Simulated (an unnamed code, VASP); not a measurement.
## Cross-check of Ba2SeO between VASP and the unnamed code

One calculation is typed for both programs; each brings its own data sets and cutoff. How far apart do they land? The cell is invented: As first built, before any earlier steps moved the atoms: it takes the MgSe structure with some of its atoms replaced by other elements, volume scaled by an estimate. It may not be a known or stable phase. The cell comes out of the VASP series on this material, whose earlier steps may have relaxed, scaled or displaced it; both programs get it as it stands.

Program: the unnamed code. Level of theory: plane waves, with VASP 6.6.1 beside it; relaxation of cell and atoms at PBE. Results are calculated unless marked as measured.

## Step 1: Starting point

It takes space group P1 (No. 1, triclinic). The conventional cell has a = 4.449 Å, b = 4.697 Å, c = 6.466 Å, α = 89.05°, β = 89.84°, γ = 89.74°. Nearest to Ba lie 1 O at 2.48 Å and 4 Se at 3.23 to 3.30 Å. Nearest to Ba lie 2 O at 2.57 Å and 2 Se at 3.26 to 3.37 Å. Nearest to Se lie 6 Ba at 3.23 to 3.37 Å. O has 3 Ba at 2.48 to 2.57 Å nearest. As first built, before any earlier steps moved the atoms: sites of the MgSe structure (space group 225) filled with other elements, volume scaled by an estimate. Farther neighbours and most contacts between anions are not listed.

Structure file:

```
Ba Se O
1.0
     4.44911   -0.01328    0.00728
    -0.00713    4.69661   -0.03935
     0.00769   -0.05322    6.46603
Ba Se O
2 1 1
Cartesian
  2.2273 2.2697 3.6091
  4.4445 0.6386 0.0447
  0.0106 4.5836 3.1683
  2.2272 1.7908 6.0411
```

## Step 2: VASP: relaxation of cell and atoms, PBE

The relaxed volume is the usual yardstick between codes: its relative difference is about their pressure difference at one cell divided by the bulk modulus.

Lines of VASP's logs that name or quote its potential files are left out.

The input, INCAR:

```
SYSTEM = Ba2SeO
PREC = Accurate
ENCUT = 520
EDIFF = 1E-06
NELM = 100
ISMEAR = 0
SIGMA = 0.05
LREAL = .FALSE.
ALGO = Normal
GGA = PE
NBANDS = 22
LORBIT = 11
LWAVE = .FALSE.
LCHARG = .FALSE.
KPAR = 2
IBRION = 2
NSW = 60
ISIF = 3
EDIFFG = -0.01
```

The input, POSCAR:

```
Ba2SeO
1.0
    4.4491078038     -0.0132849651      0.0072843460
   -0.0071346092      4.6966112291     -0.0393518313
    0.0076913891     -0.0532218560      6.4660279982
Ba Se O
2 1 1
Direct
    0.5004342722      0.4910410221      0.5605874019
    0.9991693973      0.1388632078      0.0066352502
    0.0031006815      0.9815616847      0.4959688211
    0.4995966490      0.3933170854      0.9361155269
```

The input, KPOINTS:

```
Automatic mesh
0
Gamma
5 4 3
0 0 0
```

The projector-augmented-wave data sets are Ba_sv, Se and O (PBE family, release 64).

Command:

```sh
$ mpirun -np 2 vasp_std
```

Numbers of over 12 decimals in the logs are rounded to 6 here.

Log:

```text
[banner, memory and clock lines left out]
running    2 mpi-ranks, on    1 nodes
 distrk:  each k-point on    1 cores,    2 groups
 distr:  one band on    1 cores,    1 groups

 POSCAR found type information on POSCAR BaSeO
 POSCAR found :  3 types and       4 ions
 LDA part: xc-table for (Slater+PW92), standard interpolation
 POSCAR, INCAR and KPOINTS ok, starting setup
 FFT: planning ... GRIDC
 FFT: planning ... GRID_SOFT
 FFT: planning ... GRID
 WAVECAR not read
 entering main loop
       N       E                     dE             d eps       ncg     rms          rms(c)
DAV:   1     0.218319078937E+03    0.21832E+03   -0.13747E+04  1364   0.125E+03
DAV:   2    -0.722051255661E+01   -0.22554E+03   -0.21417E+03  1920   0.243E+02
DAV:   3    -0.243738437005E+02   -0.17153E+02   -0.17024E+02  1836   0.731E+01
DAV:   4    -0.249148485153E+02   -0.54100E+00   -0.54044E+00  2154   0.114E+01
DAV:   5    -0.249203466676E+02   -0.54982E-02   -0.54971E-02  1688   0.115E+00    0.117E+01
DAV:   6    -0.210073015944E+02    0.39130E+01   -0.22092E+01  1606   0.217E+01    0.745E+00
DAV:   7    -0.207622599903E+02    0.24504E+00   -0.24207E+00  1706   0.889E+00    0.310E+00
DAV:   8    -0.207098066190E+02    0.52453E-01   -0.29905E-01  1700   0.371E+00    0.813E-01
DAV:   9    -0.207269509029E+02   -0.17144E-01   -0.40230E-02  1934   0.117E+00    0.275E-01
DAV:  10    -0.207323618384E+02   -0.54109E-02   -0.79053E-03  1800   0.568E-01    0.174E-01
DAV:  11    -0.207334447711E+02   -0.10829E-02   -0.50508E-03  1834   0.381E-01    0.799E-02
DAV:  12    -0.207336213583E+02   -0.17659E-03   -0.81249E-04  1736   0.191E-01    0.207E-02
DAV:  13    -0.207336419754E+02   -0.20617E-04   -0.13271E-04  1730   0.639E-02    0.162E-02
DAV:  14    -0.207336482808E+02   -0.63054E-05   -0.98487E-05  1718   0.533E-02    0.152E-02
DAV:  15    -0.207336438803E+02    0.44005E-05   -0.22266E-05  1740   0.284E-02    0.274E-03
DAV:  16    -0.207336441153E+02   -0.23501E-06   -0.27297E-06  1378   0.776E-03
   1 F= -.20733644E+02 E0= -.20733644E+02  d E =-.207336E+02
[... from here on, the cycles between the ionic steps are left out ...]
   2 F= -.20735358E+02 E0= -.20735358E+02  d E =-.171371E-02
   3 F= -.20735359E+02 E0= -.20735359E+02  d E =-.171451E-02
   4 F= -.20736129E+02 E0= -.20736129E+02  d E =-.770333E-03
   5 F= -.20736809E+02 E0= -.20736809E+02  d E =-.145053E-02
   6 F= -.20737481E+02 E0= -.20737481E+02  d E =-.671484E-03
   7 F= -.20738402E+02 E0= -.20738402E+02  d E =-.159273E-02
   8 F= -.20739348E+02 E0= -.20739348E+02  d E =-.946392E-03
   9 F= -.20740260E+02 E0= -.20740260E+02  d E =-.185790E-02
  10 F= -.20740727E+02 E0= -.20740727E+02  d E =-.467113E-03
  11 F= -.20740728E+02 E0= -.20740728E+02  d E =-.467930E-03
  12 F= -.20740922E+02 E0= -.20740922E+02  d E =-.194601E-03
  13 F= -.20740922E+02 E0= -.20740922E+02  d E =-.194265E-03
  14 F= -.20741028E+02 E0= -.20741028E+02  d E =-.106316E-03
  15 F= -.20741089E+02 E0= -.20741089E+02  d E =-.166888E-03
 curvature:  -3.70 expect dE=-0.684E-04 dE for cont linesearch -0.118E-06
 trial: gam= 0.10568 g(F)=  0.989E-05 g(S)=  0.863E-05 ort = 0.243E-05 (trialstep = 0.190E+01)
 search vector abs. value=  0.211E-04
 bond charge predicted
       N       E                     dE             d eps       ncg     rms          rms(c)
DAV:   1    -0.207411457521E+02   -0.57232E-04   -0.83750E-03  1364   0.565E-01    0.383E-02
DAV:   2    -0.207411269567E+02    0.18795E-04   -0.23679E-04  1736   0.968E-02    0.200E-02
DAV:   3    -0.207411136959E+02    0.13261E-04   -0.19262E-05  1768   0.292E-02    0.786E-03
DAV:   4    -0.207411116924E+02    0.20035E-05   -0.64555E-06  1736   0.167E-02    0.220E-03
DAV:   5    -0.207411118347E+02   -0.14236E-06   -0.41192E-07  1030   0.387E-03
  16 F= -.20741112E+02 E0= -.20741112E+02  d E =-.229649E-04
 trial-energy change:   -0.000023  1 .order   -0.000023   -0.000036   -0.000011
 step:   2.6951(harm=  2.6951)  dis= 0.00092  next Energy=   -20.741114 (dE=-0.253E-04)
 reached required accuracy - stopping structural energy minimisation
```

OUTCAR, selected parts (step 2):

```text
ion  position               nearest neighbor table
   1  0.500  0.491  0.561-   4 2.48   3 3.23   3 3.23   3 3.27   3 3.30   2 4.01   2 4.03   2 4.50
                             2 4.51   2 4.71   2 4.72
   2  0.999  0.139  0.007-   4 2.57   4 2.57   3 3.26   3 3.37   1 4.01   1 4.03   1 4.50   1 4.51
                             1 4.71   1 4.72
   3  0.003  0.982  0.496-   1 3.23   1 3.23   2 3.26   1 3.27   1 3.30   2 3.37
   4  0.500  0.393  0.936-   1 2.48   2 2.57   2 2.57

  LATTYP: Found a triclinic cell.
 ALAT       =     4.6967815051
 B/A-ratio  =     1.3767409866
 C/A-ratio  =     0.9472728498
 COS(alpha) =     0.0028512300
 COS(beta)  =     0.0045186095
 COS(gamma) =     0.0166103985

 Subroutine GETGRP returns: Found  1 space group operations
 (whereof  1 operations were pure point group operations)

The static configuration has the point symmetry C_1 .

 Found     31 irreducible k-points:

   k-points           NKPTS =     31   k-points in BZ     NKDIM =     31   number of bands    NBANDS=     22

   dimension x,y,z NGX =    36 NGY =   36 NGZ =   48
   dimension x,y,z NGXF=    72 NGYF=   72 NGZF=   96

   ENCUT  =  520.0 eV  38.22 Ry    6.18 a.u.   8.27  8.73 12.02*2*pi/ulx,y,z

   NELECT =      32.0000    total number of electrons

 k-points in reciprocal lattice and weights: Automatic mesh
   0.00000000  0.00000000  0.00000000       0.017
   0.20000000 -0.00000000 -0.00000000       0.033
   0.40000000  0.00000000 -0.00000000       0.033
   0.00000000  0.25000000  0.00000000       0.033
   0.20000000  0.25000000 -0.00000000       0.033
   0.40000000  0.25000000  0.00000000       0.033
  -0.40000000  0.25000000  0.00000000       0.033
  -0.20000000  0.25000000  0.00000000       0.033
   0.00000000  0.50000000  0.00000000       0.017
[...]
-0.40000000 -0.25000000  0.33333333       0.033
  -0.20000000 -0.25000000  0.33333333       0.033

 average (electrostatic) potential at core
       1 -37.6280       2 -37.8328       3 -55.5698       4 -72.0734

 E-fermi :   0.9260

 k-point     1 :       0.0000    0.0000    0.0000
  band No.  band energies     occupation
    ...
     12      -0.1208      2.00000
     13      -0.0500      2.00000
     14       0.1329      2.00000
     15       0.3167      2.00000
     16       0.6661      2.00000
     17       2.7501      0.00000
     18       3.1789      0.00000
     19       5.1236      0.00000
     20       5.1269      0.00000
     21       5.3585      0.00000
    ...

 k-point     2 :       0.2000   -0.0000   -0.0000
  band No.  band energies     occupation
    ...
     12      -0.1590      2.00000
     13      -0.0857      2.00000
     14      -0.0428      2.00000
     15       0.0094      2.00000
     16       0.1813      2.00000
     17       3.2226      0.00000
     18       3.9313      0.00000
     19       4.5620      0.00000
     20       5.1253      0.00000
     21       5.4694      0.00000
    ...

 k-point     3 :       0.4000    0.0000   -0.0000
  band No.  band energies     occupation
    ...
     12      -0.5881      2.00000
     13      -0.2731      2.00000
     14      -0.0096      2.00000
     15       0.0297      2.00000
     16       0.2319      2.00000
     17       3.8044      0.00000
     18       4.2053      0.00000
     19       4.7053      0.00000
     20       5.2256      0.00000
     21       5.8649      0.00000
    ...

  Total       -0.0084774     -0.0095462      0.0005345      0.0025475     -0.0047864     -0.0007233
  in kB       -0.0987202     -0.1111664      0.0062244      0.0296656     -0.0557378     -0.0084231
  external PRESSURE =      -0.0678874 kB  Pullay stress =       0.0000000 kB

  energy-cutoff  :      520.00
  volume of cell :      137.58
      direct lattice vectors                 reciprocal lattice vectors
     4.438961539 -0.003382192  0.000219500     0.225277791 -0.000156040  0.000094598
     0.003272359  4.740408264  0.026457164     0.000160796  0.210958854 -0.001195139
    -0.002720025  0.037045112  6.538615356    -0.000008213 -0.000853596  0.152942411

 POSITION                                       TOTAL-FORCE (eV/Angst)
 -----------------------------------------------------------------------------------
      2.22087      2.38783      3.69422         0.002895      0.000094      0.001256
      0.00428      0.59863      0.03699        -0.002575     -0.004030      0.000900
      0.00331      4.74160      3.28434        -0.000123      0.000505     -0.002167
      2.22183      1.84610      6.11040        -0.000197      0.003432      0.000011
 -----------------------------------------------------------------------------------
    total drift:                                0.000056      0.000011     -0.000036

  FREE ENERGIE OF THE ION-ELECTRON SYSTEM (eV)
  ---------------------------------------------------
  free  energy   TOTEN  =       -20.7411118347 eV

  energy  without entropy=      -20.7411118347  energy(sigma->0) =      -20.74111183

 reached required accuracy - stopping structural energy minimisation

 total charge
# of ion       s       p       d       tot
------------------------------------------
    1        2.016   5.601   0.352   7.969
    2        2.009   5.597   0.332   7.938
    3        1.435   2.452   0.004   3.891
    4        1.566   3.351   0.000   4.917
--------------------------------------------------
tot          7.027  17.001   0.687  24.715

[... 3 further parts left out ...]
```

(Continued in part 2 of 2.)

[Lines on the potential files, build, host, timing and source positions are cut from VASP's logs without a mark.]

[Logs are printed without paths, hosts, clocks, repeated set-up lines and the standing remarks that a program may print on its own settings, such as how far it seeks lower states.]

[Hosts, paths, dates, database ids (printed as entryN), source tags and the programs' standing remarks are cut or masked in the printed files.]
